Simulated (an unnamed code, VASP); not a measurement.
## Si7Ge17 (generalised stacking fault on (111) (glide set) of a Ge-Si solid solution) in two plane-wave programs

Wanted: the spread between two codes on one cell, functional and k mesh. The cell is taken from a series of runs on this material, whose earlier steps may have relaxed, scaled, displaced or heated it; both programs get it as it stands.

Calculated with the unnamed code; plane waves, with VASP 6.6.1 beside it; PBE.

**1. Set-up**

The cell holds 72 atoms: 51 Ge and 21 Si. Its edges and angles: a = 6.849 Å, b = 11.862 Å, c = 20.553 Å, α = 90.0°, β = 72.2°, γ = 90.0°. It derives from Ge. As first built, before any earlier steps moved the atoms or strained the cell (in the runner's words): diamond-structure Ge (a = 5.5919 A), cell with z along [111], 1 x 3 x 2 periods; the third cell vector is tilted by 0.917 of 1/2[11-2] and lengthened by 0.2 A, so the cell holds one fault (glide set); displaced by a Gaussian of 0.01 A; 21 of 72 Ge sites given to Si at random (lattice constant by Vegard's rule between Ge and Si). The structure's axis is c.

**2. The unnamed code: single point, PBE**

The unnamed code runs on its default PAW (the set named soft_2) files.

A single point takes one fixed geometry, so differences don't come from the geometry; what else differs is listed under the comparison.

Contents of input.yaml:

```yaml
crystal:
  lattice:
    - [6.84865, 0.0, 0.0]
    - [0.0, 11.86221, 0.0]
    - [6.27795, 0.0, 19.57091]
  atoms:
    - { symbol: Ge, position: [0.47252, 0.16762, 0.02835] }
    - { symbol: Ge, position: [0.36012, 0.16677, 0.15071] }
    - { symbol: Ge, position: [0.65748, 0.16683, 0.19092] }
    - { symbol: Si, position: [0.54426, 0.16645, 0.31347] }
    - { symbol: Si, position: [0.97927, 0.00021, 0.02345] }
    - { symbol: Ge, position: [0.86725, 0.99899, 0.14463] }
    - { symbol: Si, position: [0.16152, 0.9999, 0.1849] }
    - { symbol: Ge, position: [0.0492, 0.00087, 0.30736] }
    - { symbol: Ge, position: [0.34246, 0.00085, 0.35344] }
    - { symbol: Si, position: [0.2289, 0.00022, 0.47663] }
    - { symbol: Si, position: [0.47685, 0.50021, 0.02554] }
    - { symbol: Si, position: [0.36977, 0.49971, 0.14503] }
    - { symbol: Ge, position: [0.66253, 0.50021, 0.18512] }
    - { symbol: Ge, position: [0.54867, 0.49976, 0.30909] }
    - { symbol: Si, position: [0.97767, 0.3347, 0.02471] }
    - { symbol: Ge, position: [0.86583, 0.33449, 0.14551] }
    - { symbol: Ge, position: [0.15838, 0.33224, 0.19067] }
    - { symbol: Si, position: [0.045, 0.33256, 0.31351] }
    - { symbol: Ge, position: [0.34174, 0.33365, 0.35431] }
    - { symbol: Si, position: [0.22741, 0.33388, 0.47779] }
    - { symbol: Ge, position: [0.84269, 0.16623, 0.35096] }
    - { symbol: Ge, position: [0.72878, 0.16713, 0.47603] }
    - { symbol: Si, position: [0.02689, 0.1674, 0.51588] }
    - { symbol: Si, position: [0.91913, 0.16727, 0.63684] }
    - { symbol: Ge, position: [0.20996, 0.16585, 0.67973] }
    - { symbol: Si, position: [0.09782, 0.16518, 0.80251] }
    - { symbol: Ge, position: [0.52725, 0.00054, 0.51483] }
    - { symbol: Ge, position: [0.4119, 0.0006, 0.63849] }
    - { symbol: Si, position: [0.71242, 0.99973, 0.67538] }
    - { symbol: Ge, position: [0.60273, 0.99954, 0.79817] }
    - { symbol: Ge, position: [0.89224, 0.00194, 0.84444] }
    - { symbol: Si, position: [0.78221, 0.99883, 0.96524] }
    - { symbol: Ge, position: [0.47336, 0.83278, 0.02883] }
    - { symbol: Si, position: [0.36449, 0.83254, 0.14925] }
    - { symbol: Ge, position: [0.66165, 0.83283, 0.18672] }
    - { symbol: Ge, position: [0.55066, 0.83216, 0.31051] }
    - { symbol: Ge, position: [0.98122, 0.66635, 0.02424] }
    - { symbol: Ge, position: [0.86659, 0.66772, 0.14601] }
    - { symbol: Ge, position: [0.16323, 0.6677, 0.18467] }
    - { symbol: Ge, position: [0.05165, 0.66774, 0.30888] }
    - { symbol: Ge, position: [0.34553, 0.66586, 0.35017] }
    - { symbol: Ge, position: [0.23485, 0.66727, 0.47364] }
    - { symbol: Ge, position: [0.84267, 0.50185, 0.35039] }
    - { symbol: Ge, position: [0.72839, 0.49947, 0.47502] }
    - { symbol: Ge, position: [0.03117, 0.50011, 0.51378] }
    - { symbol: Ge, position: [0.91266, 0.50034, 0.63727] }
    - { symbol: Ge, position: [0.21255, 0.49929, 0.67783] }
    - { symbol: Ge, position: [0.09686, 0.50134, 0.80277] }
    - { symbol: Si, position: [0.5269, 0.33334, 0.51643] }
    - { symbol: Si, position: [0.41664, 0.33322, 0.63669] }
    - { symbol: Ge, position: [0.71366, 0.33457, 0.67584] }
    - { symbol: Ge, position: [0.59695, 0.33329, 0.80066] }
    - { symbol: Ge, position: [0.89689, 0.33334, 0.84055] }
    - { symbol: Ge, position: [0.78233, 0.3334, 0.96348] }
    - { symbol: Ge, position: [0.39767, 0.16743, 0.83866] }
    - { symbol: Ge, position: [0.28747, 0.16669, 0.96107] }
    - { symbol: Ge, position: [0.84405, 0.83276, 0.35046] }
    - { symbol: Ge, position: [0.73053, 0.83322, 0.4741] }
    - { symbol: Ge, position: [0.02589, 0.83287, 0.51515] }
    - { symbol: Ge, position: [0.91175, 0.83405, 0.63955] }
    - { symbol: Ge, position: [0.21033, 0.83473, 0.68121] }
    - { symbol: Ge, position: [0.09564, 0.83299, 0.80535] }
    - { symbol: Ge, position: [0.52554, 0.66637, 0.51624] }
    - { symbol: Ge, position: [0.41344, 0.66774, 0.63967] }
    - { symbol: Ge, position: [0.70817, 0.66596, 0.68165] }
    - { symbol: Ge, position: [0.59503, 0.66689, 0.80618] }
    - { symbol: Ge, position: [0.89096, 0.66607, 0.84623] }
    - { symbol: Si, position: [0.78234, 0.66567, 0.96555] }
    - { symbol: Si, position: [0.39091, 0.4992, 0.84496] }
    - { symbol: Si, position: [0.28478, 0.50099, 0.96418] }
    - { symbol: Ge, position: [0.39154, 0.83368, 0.84641] }
    - { symbol: Si, position: [0.27965, 0.83374, 0.96681] }
kpoints:
  mp_grid: { grid: [3, 1, 1] }
hamiltonian:
  xc: pbe
scf:
  occupations: { method: fermi_dirac, width: 0.025 }
output:
  forces: true
  stress: true
  populations: true
  dos:
    method: { smearing: { sigma: 0.08 } }
    de: 0.05
    projected: { site_lists: { Ge: [Ge], Si: [Si] } }
  eigenvalues: true
  write_density: true
  write_potential: true
  volumetric_format: npy
```

The run is started by

```console
> dft run input.yaml --threads 4 --pin off --max-ram 15872MiB --backend cpu --events-out ev --progress --plain --runs-dir out
```

Numbers of over 12 decimals in the logs are rounded to 6 here.

What it wrote:

```text
Engine: dft, aarch64-unknown-linux-gnu
Pseudopotentials: kind: paw
Pseudopotential: Ge, paw, valence charge 14, recommended cutoff 420 eV (normal), Ge.paw
Pseudopotential: Si, paw, valence charge 4, recommended cutoff 420 eV (normal), Si.paw
Functional definition: PBE
  parameter kappa = 0.804
  parameter beta = 0.066725
  exchange = pbe_x(kappa = kappa, mu = beta*pi^2/3)
  correlation = pbe_c(beta = beta)
Crystal: 72 atoms, lattice volume = 1589.943 Å³
Basis set: ecut = 420 eV, 31103 PW (Γ), exchange–correlation on 96×160×288 points (8 copies of the dense FFT grid, shifted against one another)
Bands: 479, of which v1, the nominal top of the filled ones, is band 399 counted from 1 (398 counted from 0)
Symmetry: 1 space group operations
Space group: P1 (ITA 1), of the structure as read, at distance tolerance 1.2e-4 Å
k-points: 2 of 3 (time reversal used)
Non-local potential: Ge, projectors of the file, l = 0: 2, l = 1: 2, l = 2: 3, l = 3: 1
Non-local potential: Si, projectors of the file, l = 0: 2, l = 1: 2, l = 2: 2
PAW form: soft (Blöchl's): semilocal exchange-correlation on the pseudo side does not see the compensation charge
PAW one-centre angular grid: Ge, 590 points (default); XC on 64 Gauss nodes
PAW one-centre angular grid: Si, 110 points (default); XC on 64 Gauss nodes
Initial density: superposition of atomic densities (neutral atoms: chi_scale 0, normalization atom), corrected by the library's trained network
Initial wavefunctions: pseudopotential atomic-orbital guess
Functional: x = pbe(κ = 0.804, μ = 0.219515), c = pbe(β = 0.066725)
SCF iter   1: F=—  HF=-232379.583795 eV  |F-HF|=—  |Δ(HF+E_count)|=         —  Δρ=2.87e-3  dr2=1.22e0  ethr=1.77e-3  ⟨swp⟩=5.5  Hψ=3282  notcnv=0  defer=103
preconditioner: auto → LDOS  [insulator: Δε(μ)=0.103 eV  Ē_g=20.301 eV  σ=0.025 eV  W_gap=0.77  n_scr=386 (ndim 8)  ℏωp=26.3 eV  f_vac=0.022  D(μ)=8.50/eV (n_scr^D=22)  ε∞_Penn≈2.7  β→1.0]
SCF iter   2: F=—  HF=-232379.506938 eV  |F-HF|=—  |Δ(HF+E_count)|=   7.69e-2  Δρ=1.04e-3  dr2=6.90e-2  ethr=1.53e-4  ⟨swp⟩=2.0  Hψ=1131  notcnv=0  defer=127
SCF iter   3: F=—  HF=-232379.500236 eV  |F-HF|=—  |Δ(HF+E_count)|=   6.70e-3  Δρ=5.16e-4  dr2=3.60e-2  ethr=8.65e-6  ⟨swp⟩=2.0  Hψ=1632  notcnv=0  defer=127
SCF iter   4: F=—  HF=-232379.496852 eV  |F-HF|=—  |Δ(HF+E_count)|=   3.38e-3  Δρ=1.78e-4  dr2=4.32e-3  ethr=4.51e-6  ⟨swp⟩=2.0  Hψ=1005  notcnv=0  defer=127
SCF iter   5: F=—  HF=-232379.496540 eV  |F-HF|=—  |Δ(HF+E_count)|=   3.12e-4  Δρ=5.64e-5  dr2=1.52e-4  ethr=5.41e-7  ⟨swp⟩=2.0  Hψ=1004  notcnv=0  defer=127
SCF iter   6: F=—  HF=-232379.496510 eV  |F-HF|=—  |Δ(HF+E_count)|=   3.02e-5  Δρ=1.80e-5  dr2=1.53e-5  ethr=1.91e-8  ⟨swp⟩=2.0  Hψ=1602  notcnv=0  defer=127
SCF iter   7: F=—  HF=-232379.496707 eV  |F-HF|=—  |Δ(HF+E_count)|=   1.98e-4  Δρ=9.51e-6  dr2=5.33e-6  ethr=1.92e-9  ⟨swp⟩=2.5  Hψ=1826  notcnv=0  defer=127
SCF iter   8: F=—  HF=-232379.496707 eV  |F-HF|=—  |Δ(HF+E_count)|=   4.43e-7  Δρ=3.51e-6  dr2=6.07e-7  ethr=6.68e-10  ⟨swp⟩=2.0  Hψ=1082  notcnv=0  defer=127
SCF iter   9: F=-232379.496707 eV  HF=-232379.496707 eV  |F-HF|=5.72e-8  |Δ(HF+E_count)|=   3.37e-8  Δρ=1.33e-6  dr2=7.80e-8  ethr=1.25e-11  ⟨swp⟩=15.5  Hψ=6939  notcnv=0
SCF 1 converged in 9 iterations: F = -232379.496707 eV  dr2 = 7.80e-8
  greatest PAW one-centre occupation: 0.998 electrons in one spin orbital (limit 2), on the Ge atom at site 0 (counted from 0), in its partial waves of l = 2
SCF converged after 9 iterations
Free energy (F): -232379.496707 eV
Harris-Foulkes:  -232379.496707 eV  (|F-HF|=5.72e-8)
Internal energy: -232379.459607 eV  (E = F + TS)
E sigma→0 (E₀):  -232379.478157 eV
Entropy (-TS):   -0.037100 eV (-0.515 meV/atom)
Fermi energy:    8.314106 eV
--- Per-component energies (eV) ---
  E_band       = -7842.760371
  E_kinetic    = 6547.074698
  E_local      = -146899.099912  (includes V_loc(G=0)·N_el)
  E_nonlocal   = 21909.182407
  E_hartree    = 65458.641140
  E_xc         = -5015.802616
  E_vxc        = -4280.669952  (∫ρ·V_xc dr)
  E_paw        = -113793.909021  (= ΣΔE_a)
  E_vpaw       = -16036.542885  (= ΣTr[D̂ρ^β])
  E_aug_tail   = 0.016067  (compensation charges beyond the density's cutoff)
  E_ewald      = -60585.562370
  E_smearing   = -0.037100  (= −TS)
  E_closure    = -0.000000  (closes the sum)
  Σ components = -232379.496707   (vs F -232379.496707, Δ=0.00e0)
--- Forces (eV/Å), atoms counted from 1 ---
  atom   1  Ge     4.76036229    -0.09062343     0.00123420
  atom   2  Ge    -0.03623043    -0.36624603    -0.00080337
  atom   3  Ge     0.23315450    -0.05986037     0.00311172
  atom   4  Si    -0.09051508     0.13995184    -0.00185404
  atom   5  Si     4.86050426    -0.09234140    -0.00416904
  atom   6  Ge     0.11320602     0.27975087    -0.00196915
  atom   7  Si     0.18717679    -0.53321913     0.00084956
  atom   8  Ge     0.18175255    -0.13136984     0.00031770
[...]
k-point 1: bands = [... 395 lower, 7.3838, 7.4133, 7.4613, 8.2787, 8.3825, 8.4353, 8.5432, 8.6616, ... 76 higher]
--- Löwdin populations: 72 sites ---
  site symbol       q [e]
     0     Ge     13.9698
     1     Ge     13.9780
     2     Ge     13.9870
     3     Si      3.9007
     4     Si      3.9551
     5     Ge     14.0073
     6     Si      3.9052
     7     Ge     14.0006
     8     Ge     14.0166
     9     Si      3.9217
    10     Si      3.9770
    11     Si      3.9122
    12     Ge     13.9852
    13     Ge     13.9773
    14     Si      3.9195
    15     Ge     13.9898
    16     Ge     13.9993
    17     Si      3.9036
    18     Ge     14.0364
    19     Si      3.9363
    20     Ge     14.0167
    21     Ge     14.0097
    22     Si      3.9573
    23     Si      3.9370
[...]
64     Ge     13.9837
    65     Ge     13.9819
    66     Ge     13.9875
    67     Si      3.9158
    68     Si      3.9175
    69     Si      3.9721
    70     Ge     13.9917
    71     Si      3.9108
  spilling = 0.002406 (of n_electrons = 798.000000)
```

Run time: 1.9 min. Hardware: 4 threads of Arm Neoverse V2, shared host; peak memory 5.4 GiB.

The column dr2 measures how far the density is from self-consistency, as an energy; F and HF (Harris–Foulkes) agree once it is small.

(Continued in part 2 of 2.)

[Lines on the potential files, build, host, timing and source positions are cut from VASP's logs without a mark.]

[Logs are printed without paths, hosts, clocks, repeated set-up lines and the standing remarks that a program may print on its own settings, such as how far it seeks lower states.]

[Hosts, paths, dates, database ids (printed as entryN), source tags and the programs' standing remarks are cut or masked in the printed files.]

[VASP runs that did not converge can be left out without a line of their own.]
